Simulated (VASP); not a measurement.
Consider the following.

```xyz
2
Lattice="0.0000 2.8929 2.8929 2.8929 0.0000 2.8929 2.8929 2.8929 0.0000" Properties=species:S:1:pos:R:3 pbc="T T T"
Hg     0.0000     0.0000     0.0000
S      1.4464     1.4464     1.4464
```

All values below come from AM05 GGA, VASP's PBE PAW potentials (set 64) (plane waves; VASP). Settings: 520 eV cut-off, 11×11×11 Γ-centred mesh, first-order Methfessel-Paxton smearing of 0.10 eV, potentials Hg S.

Task: Give the stress tensor in GPa (positive for a compressed cell).

Result: 
```
4.08  0.00  0.00
0.00  4.08  0.00
0.00  0.00  4.08
```
The pressure is its mean diagonal, 4.08 GPa.

The compound is HgS in the zinc blende structure, metacinnabar; cinnabar is the stable form. This cell is one point of a volume scan, at 0.94 of the reference volume.
